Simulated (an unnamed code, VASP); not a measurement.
# Sc3TiB in two plane-wave programs, part 2 of 2

One calculation is typed for both programs; each brings its own data sets. How far apart do they land? The cell is taken from a series of runs on this material, whose earlier steps may have relaxed, scaled, displaced or heated it; both programs get it as it stands.

VASP 6.6.1 and the unnamed code.

So far: The starting structure; VASP: relaxation of cell and atoms, PBE.

## (3) the unnamed code: relaxation of cell and atoms, PBE

Level of this step: the unnamed code beside VASP: Kohn-Sham DFT, plane waves, PBE (unnamed code).

The unnamed code runs on its PAW soft_1 files.

The same cell, functional, mesh and smearing now go to the unnamed code, which takes its cutoff from its data sets.

File input.yaml:

```yaml
crystal:
  lattice:
    - [4.377, 0.0, 0.0]
    - [0.0, 4.377, 0.0]
    - [0.0, 0.0, 4.377]
  atoms:
    - { symbol: Ti, position: [0.0, 0.0, 0.0] }
    - { symbol: Sc, position: [0.5, 0.5, 0.0] }
    - { symbol: Sc, position: [0.0, 0.5, 0.5] }
    - { symbol: Sc, position: [0.5, 0.0, 0.5] }
    - { symbol: B, position: [0.5, 0.5, 0.5] }
kpoints:
  mp_grid: { grid: [6, 6, 6] }
scf:
  occupations: { method: fermi_dirac, width: 0.05 }
hamiltonian:
  xc: pbe
  pseudopotentials: { kind: paw, paw: { folder: soft_1 } }
relax:
  f_tol: 0.015
  max_steps: 70
  cell: {}
output:
  forces: true
  stress: true
```

The run is started by

```bash
$ dft run input.yaml --threads 4 --pin off --max-ram 8192MiB --backend cpu --events-out ev --progress --plain --runs-dir out
```

Numbers of over 12 decimals in the logs are rounded to 6 here.

The log of the run:

```text
Engine: dft, aarch64-unknown-linux-gnu
Pseudopotentials: kind: paw
Pseudopotential: Ti, paw, valence charge 12, recommended cutoff 420 eV (normal), soft_1/Ti.paw
Pseudopotential: Sc, paw, valence charge 11, recommended cutoff 420 eV (normal), soft_1/Sc.paw
Pseudopotential: B, paw, valence charge 3, recommended cutoff 420 eV (normal), soft_1/B.paw
Functional definition: PBE
  parameter kappa = 0.804
  parameter beta = 0.066725
  exchange = pbe_x(kappa = kappa, mu = beta*pi^2/3)
  correlation = pbe_c(beta = beta)
Crystal: 5 atoms, lattice volume = 83.855 Å³
Basis set: ecut = 420 eV, 1647 PW (Γ), exchange–correlation on 60×60×60 points (8 copies of the dense FFT grid, shifted against one another)
Bands: 29, of which v1, the nominal top of the filled ones, is band 24 counted from 1 (23 counted from 0)
Symmetry: 48 space group operations
Space group: Pm-3m (ITA 221), of the structure as read, at distance tolerance 4.4e-5 Å
k-points: 20 of 216
Non-local potential: Ti, projectors of the file, l = 0: 3, l = 1: 2, l = 2: 3, l = 3: 1
Non-local potential: Sc, projectors of the file, l = 0: 3, l = 1: 2, l = 2: 3, l = 3: 1
Non-local potential: B, projectors of the file, l = 0: 2, l = 1: 2, l = 2: 1
PAW form: soft (Blöchl's): semilocal exchange-correlation on the pseudo side does not see the compensation charge
PAW one-centre angular grid: Ti, 590 points (default); XC on 64 Gauss nodes
PAW one-centre angular grid: Sc, 590 points (default); XC on 64 Gauss nodes
PAW one-centre angular grid: B, 110 points (default); XC on 64 Gauss nodes
Initial density: superposition of atomic densities (chi_scale 0.1, normalization cell, long waves kept (reshape's long-wave potential 0.00 eV rms))
Initial wavefunctions: pseudopotential atomic-orbital guess
Functional: x = pbe(κ = 0.804, μ = 0.219515), c = pbe(β = 0.066725)
SCF iter   1: F=—  HF=-9066.380792 eV  |F-HF|=—  |Δ(HF+E_count)|=         —  Δρ=1.19e-1  dr2=3.14e1  ethr=3.10e-3  ⟨swp⟩=5.2  Hψ=2086  notcnv=0
preconditioner: auto → Kerker (q_TF=auto, 2.486 Å⁻¹)  [metal: Δε(μ)=0.046 eV  Ē_g=3.972 eV  σ=0.050 eV  W_gap=0.23  n_scr=18 (ndim 8)  ℏωp=16.2 eV  f_vac=0.000  D(μ)=7.74/eV (n_scr^D=92)]
SCF iter   2: F=—  HF=-9062.326282 eV  |F-HF|=—  |Δ(HF+E_count)|=    4.05e0  Δρ=1.03e-1  dr2=1.33e1  ethr=3.10e-3  ⟨swp⟩=3.6  Hψ=1515  notcnv=0
SCF iter   3: F=—  HF=-9061.526495 eV  |F-HF|=—  |Δ(HF+E_count)|=   8.00e-1  Δρ=3.40e-2  dr2=2.98e0  ethr=3.10e-3  ⟨swp⟩=2.9  Hψ=1288  notcnv=0
SCF iter   4: F=—  HF=-9061.209078 eV  |F-HF|=—  |Δ(HF+E_count)|=   3.17e-1  Δρ=2.77e-2  dr2=1.10e0  ethr=3.10e-3  ⟨swp⟩=2.4  Hψ=883  notcnv=0
SCF iter   5: F=—  HF=-9061.143013 eV  |F-HF|=—  |Δ(HF+E_count)|=   6.61e-2  Δρ=9.12e-3  dr2=9.17e-2  ethr=2.28e-3  ⟨swp⟩=2.0  Hψ=774  notcnv=0
SCF iter   6: F=—  HF=-9061.135400 eV  |F-HF|=—  |Δ(HF+E_count)|=   7.61e-3  Δρ=2.99e-3  dr2=2.18e-2  ethr=1.91e-4  ⟨swp⟩=2.6  Hψ=780  notcnv=0
SCF iter   7: F=—  HF=-9061.134221 eV  |F-HF|=—  |Δ(HF+E_count)|=   1.18e-3  Δρ=2.08e-3  dr2=9.97e-3  ethr=4.54e-5  ⟨swp⟩=1.0  Hψ=580  notcnv=0
SCF iter   8: F=—  HF=-9061.133483 eV  |F-HF|=—  |Δ(HF+E_count)|=   7.38e-4  Δρ=8.86e-4  dr2=1.66e-3  ethr=2.08e-5  ⟨swp⟩=1.2  Hψ=596  notcnv=0
SCF iter   9: F=—  HF=-9061.133356 eV  |F-HF|=—  |Δ(HF+E_count)|=   1.27e-4  Δρ=1.72e-4  dr2=6.07e-5  ethr=3.46e-6  ⟨swp⟩=1.9  Hψ=629  notcnv=0
SCF iter  10: F=—  HF=-9061.133328 eV  |F-HF|=—  |Δ(HF+E_count)|=   2.80e-5  Δρ=1.08e-5  dr2=9.95e-8  ethr=2.08e-10  ⟨swp⟩=4.0  Hψ=2439  notcnv=0
SCF iter  11: F=-9061.133328 eV  HF=-9061.133328 eV  |F-HF|=3.55e-8  |Δ(HF+E_count)|=   1.15e-8  Δρ=5.17e-6  dr2=4.04e-8  ethr=2.07e-10  ⟨swp⟩=2.4  Hψ=1933  notcnv=0
SCF 1 converged in 11 iterations: F = -9061.133328 eV  dr2 = 4.04e-8
  greatest PAW one-centre occupation: 0.999 electrons in one spin orbital (limit 2), on the Ti atom at site 0 (counted from 0), in its partial waves of l = 0
relax step   1: F+E_penalty+E_count = -9061.13332810 eV  Δ(F+E_penalty+E_count) = +0.000e0 eV  max|allowed force component| = 2.914e-29 eV/Å  Δτ_max = 0.0000 Å  P = +21.245 GPa  Ω = 83.855 Å³  (11 SCF iters, dr2 threshold 1.00e-7 eV, accepted)
[...]
relax step   6: F+E_penalty+E_count = -9062.21507319 eV  Δ(F+E_penalty+E_count) = -5.648e-3 eV  max|allowed force component| = 1.641e-29 eV/Å  Δτ_max = 0.0000 Å  P = +0.075 GPa  Ω = 102.709 Å³  stress off target by 7.45e-2 GPa  SCF on the basis re-selected at this cell (its energy is not comparable with the rows above)  (6 SCF iters)
[...]
relax step   7: F+E_penalty+E_count = -9062.21508445 eV  Δ(F+E_penalty+E_count) = -1.126e-5 eV  max|allowed force component| = 5.811e-30 eV/Å  Δτ_max = 0.0000 Å  P = +0.001 GPa  Ω = 102.810 Å³  energy of the carried Pulay correction = -1.262e-5 eV  (6 SCF iters, dr2 threshold 1.39e-8 eV, accepted)
[...]
relax step   8: F+E_penalty+E_count = -9062.21511167 eV  Δ(F+E_penalty+E_count) = -2.723e-5 eV  max|allowed force component| = 1.086e-29 eV/Å  Δτ_max = 0.0000 Å  P = +0.001 GPa  Ω = 102.810 Å³  stress off target by 1.07e-3 GPa  SCF on the basis re-selected at this cell (its energy is not comparable with the rows above)  (6 SCF iters)
basis re-selected at this cell: Δ(F+E_penalty+E_count) = -2.723e-5 eV, ΔP = -0.000 GPa vs the last step (what re-selecting the basis moved, of the pressure what is left beyond the Pulay correction that the steps carried, after the strain that the cell walked since its last selection, with what the two solves' SCF thresholds leave and, on support functions, any second-order correction that the steps lacked; it is no m [...]
SCF converged after 6 iterations
Free energy (F): -9062.215112 eV
Harris-Foulkes:  -9062.215112 eV  (|F-HF|=9.09e-12)
Internal energy: -9062.109320 eV  (E = F + TS)
E sigma→0 (E₀):  -9062.162216 eV
Entropy (-TS):   -0.105791 eV (-21.158 meV/atom)
Fermi energy:    9.162856 eV
--- Per-component energies (eV) ---
  E_band       = -699.766555
  E_kinetic    = 944.111680
  E_local      = -3612.905753  (includes V_loc(G=0)·N_el)
  E_nonlocal   = 498.300205
  E_hartree    = 1330.155759
  E_xc         = -402.665277
  E_vxc        = -495.418954  (∫ρ·V_xc dr)
  E_paw        = -4092.068937  (= ΣΔE_a)
  E_vpaw       = -694.165448  (= ΣTr[D̂ρ^β])
  E_aug_tail   = 0.000059  (compensation charges beyond the density's cutoff)
  E_ewald      = -3727.037057
  E_smearing   = -0.105791  (= −TS)
  E_closure    = 0.000000  (closes the sum)
  Σ components = -9062.215112   (vs F -9062.215112, Δ=0.00e0)
--- Forces (eV/Å), atoms counted from 1 ---
  atom   1  Ti     0.00000000    -0.00000000    -0.00000000
  atom   2  Sc     0.00000000     0.00000000     0.00000000
  atom   3  Sc     0.00000000     0.00000000     0.00000000
  atom   4  Sc    -0.00000000    -0.00000000     0.00000000
  atom   5  B      0.00000000    -0.00000000     0.00000000
  max |Σ_I F_I| component: 1.66e-29 eV/Å
--- Stress (GPa, compression-positive) ---
        0.001067       0.000000      -0.000000
        0.000000       0.001067       0.000000
       -0.000000       0.000000       0.001067
  P = ⅓ Tr σ = 0.0011 GPa (0.011 kbar)
--- Relaxed structure (6 steps of the walk, 6 accepted, 2 SCFs on fresh bases) ---
  F+E_penalty+E_count = -9062.21511167 eV   max|allowed force component| = 1.086e-29 eV/Å   (the final SCF, on the basis selected at the relaxed cell)
  cell:  # Å, volume = 102.8099 Å³
    - [4.684662, 0, 0]
    - [0, 4.684662, 0]
    - [0, 0, 4.684662]
  atoms:
    - { symbol: Ti, position: [0, 0, 0] }
    - { symbol: Sc, position: [0.5, 0.5, 0] }
    - { symbol: Sc, position: [0, 0.5, 0.5] }
    - { symbol: Sc, position: [0.5, 0, 0.5] }
    - { symbol: B, position: [0.5, 0.5, 0.5] }
```

Run time: 6.1 s. Hardware: 4 threads of Arm Neoverse V2, shared host; peak memory 0.45 GiB.

The column dr2 measures how far the density is from self-consistency, as an energy; F and HF (Harris–Foulkes) agree once it is small.

## (4) Side by side

Known differences besides the potentials themselves: the cutoff is 420 eV in the unnamed code and 600 eV in VASP; the unnamed code adds a Pulay correction to the stress that steers its cell, VASP none. Total energies have different zeros and are not compared.

The two programs side by side:

| quantity | unnamed code | VASP | difference |
| --- | --- | --- | --- |
| volume (Å³) | 102.81 | 102.86 | -0.05 % |
| edge a after relaxation, in the typed setting (Å) | 4.685 | 4.685 | -0.01 % |

## (5) Outcome

| Property | Result |
| --- | --- |
| difference in volume (relaxation of cell and atoms, PBE) | -0.049 % |

What this shows: The difference in volume is -0.049 % (relaxation of cell and atoms, PBE), within the 1.2 % picked in this series as the mark of a large difference, as far as the stopping tolerances let one tell. How closely two codes agree says nothing of how well the functional describes the real material.

[Lines on the potential files, build, host, timing and source positions are cut from VASP's logs without a mark.]

[Logs are printed without paths, hosts, clocks, repeated set-up lines and the standing remarks that a program may print on its own settings, such as how far it seeks lower states.]

[Hosts, paths, dates, database ids (printed as entryN), source tags and the programs' standing remarks are cut or masked in the printed files.]

[VASP runs that did not converge can be left out without a line of their own.]
